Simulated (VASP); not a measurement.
Method: PBEsol GGA, VASP's PBE PAW potentials (set 64) (plane waves; VASP 6.6.1). For the first row: Settings: 400 eV cut-off, 10×10×8 Γ-centred mesh, tetrahedra with Blöchl corrections, potentials Ca_sv Si.

```json
[
 {"system": "CaSi2 (space group P6/mmm)", "energy (eV/atom)": "-4.9081"},
 {"system": "Ca (fcc)", "energy (eV/atom)": "-2.1333"},
 {"system": "Si (diamond)", "energy (eV/atom)": "-5.7459"}
]
```

The CaSi2 cell is the AlB2 type with flat silicon layers, not the ambient phase, which is rhombohedral with puckered layers. The references are the elements' solids at the same level; no temperature or zero-point terms are added.

What is the formation energy per atom of CaSi2 in this AlB2-type structure?

The references average (1×(-2.1333) + 2×(-5.7459))/3 = -4.5417 eV, so the formation energy is -4.9081 − (-4.5417) = -0.366 eV/atom.
